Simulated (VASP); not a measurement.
These are PBEsol GGA, VASP's PBE PAW potentials (set 64) (plane waves; VASP) values and carry that method's errors.

VASP input:

**POSCAR**
```
La
1.0
 -2.0553001975   2.0553001975   2.0553001975
  2.0553001975  -2.0553001975   2.0553001975
  2.0553001975   2.0553001975  -2.0553001975
La
1
direct
  0.0000000000   0.0000000000   0.0000000000
```

KPOINTS:
```
k-points along high-symmetry lines
15
Line-mode
Reciprocal
  0.000000   0.000000   0.000000 ! GAMMA
  0.500000  -0.500000   0.500000 ! H

  0.500000  -0.500000   0.500000 ! H
  0.000000   0.000000   0.500000 ! N

  0.000000   0.000000   0.500000 ! N
  0.000000   0.000000   0.000000 ! GAMMA

  0.000000   0.000000   0.000000 ! GAMMA
  0.250000   0.250000   0.250000 ! P

  0.250000   0.250000   0.250000 ! P
  0.500000  -0.500000   0.500000 ! H

  0.250000   0.250000   0.250000 ! P
  0.000000   0.000000   0.500000 ! N
```

INCAR:
```
SYSTEM=La
PREC=Accurate; ENCUT=400; LREAL=.FALSE.
LASPH=.TRUE.; ICHARG=11
EDIFF=1E-7; NELM=100; ALGO=Normal
LMAXMIX=6
ISMEAR=0; SIGMA=0.05
GGA=PS
LWAVE=.FALSE.; LCHARG=.FALSE.; LORBIT=11
```

POTCAR, in this order: La (PBE.64 set). Program: vasp_std. Read from the step before: CHGCAR.

The resulting files:

File OSZICAR:
```
       N       E                     dE             d eps       ncg     rms          rms(c)
DAV:   1     0.902165339206E+02    0.90217E+02   -0.33005E+03  1621   0.125E+03
DAV:   2     0.578670746702E+00   -0.89638E+02   -0.88402E+02  2325   0.205E+02
DAV:   3    -0.572095340203E+01   -0.62996E+01   -0.60433E+01  2435   0.843E+01
DAV:   4    -0.602500076220E+01   -0.30405E+00   -0.29624E+00  2714   0.162E+01
DAV:   5    -0.604757533304E+01   -0.22575E-01   -0.22565E-01  2754   0.409E+00
DAV:   6    -0.604830685806E+01   -0.73153E-03   -0.73144E-03  2927   0.749E-01
DAV:   7    -0.604833060276E+01   -0.23745E-04   -0.23744E-04  2798   0.123E-01
DAV:   8    -0.604833192239E+01   -0.13196E-05   -0.13193E-05  2869   0.290E-02
DAV:   9    -0.604833199689E+01   -0.74503E-07   -0.74488E-07  2883   0.605E-03
   1 F= -.60483320E+01 E0= -.60473102E+01  d E =-.204350E-02
```

OUTCAR:
```
 val. band max:        8.4274723953   @ k =   0.1071  -0.1071   0.5000

 cond. band min:       8.4550720593   @ k =   0.1964   0.1964   0.1964



 k-point     1 :       0.0000    0.0000    0.0000
  band No.  band energies     occupation
      1     -24.4071      2.00000
      2      -7.1790      2.00000
      3      -7.1790      2.00000
      4      -7.1790      2.00000
      5       5.1894      2.00000
      6       9.9115      0.00000
      7       9.9331      0.00000
      8       9.9892      0.00000
      9       9.9920      0.00000

 k-point     2 :       0.0357   -0.0357    0.0357
  band No.  band energies     occupation
      1     -24.4005      2.00000
      2      -7.2149      2.00000
      3      -7.1932      2.00000
      4      -7.1932      2.00000
      5       5.2808      2.00000
      6       9.7432      0.00000
      7       9.7432      0.00000
      8       9.9459      0.00000
      9       9.9531      0.00000

 k-point     3 :       0.0714   -0.0714    0.0714
  band No.  band energies     occupation
      1     -24.3813      2.00000
      2      -7.3160      2.00000
      3      -7.2349      2.00000
      4      -7.2349      2.00000
      5       5.5446      2.00000
      6       9.5693      0.00000
      7       9.5695      0.00000
      8       9.8110      0.00000
      9      10.2436      0.00000

 k-point     4 :       0.1071   -0.1071    0.1071
  band No.  band energies     occupation
      1     -24.3505      2.00000
      2      -7.4657      2.00000
      3      -7.3023      2.00000
      4      -7.3023      2.00000
      5       5.9514      2.00000
      6       9.4448      0.00000
      7       9.4448      0.00000
      8       9.5717      0.00000
      9       9.9411      0.00000

 k-point     5 :       0.1429   -0.1429    0.1429
  band No.  band energies     occupation
      1     -24.3103      2.00000
      2      -7.6417      2.00000
      3      -7.3921      2.00000
      4      -7.3921      2.00000
...
```

The density is held fixed in this step, so its total energy and stress have no physical meaning. This La is a metal: the "val. band max" and "cond. band min" are only the nearest sampled levels below and above the Fermi level, which here comes from the points on the path, not the edges of a gap. The highest empty bands are not fully converged: the small splittings among levels 6 to 9 at Γ break the cubic symmetry and are numerical, as is the jump of band 9 at k-point 3.

The structure was generated: La was put into the bcc type (Im-3m), which need not be its known phase. It was relaxed first, which changed the volume by -7 %.
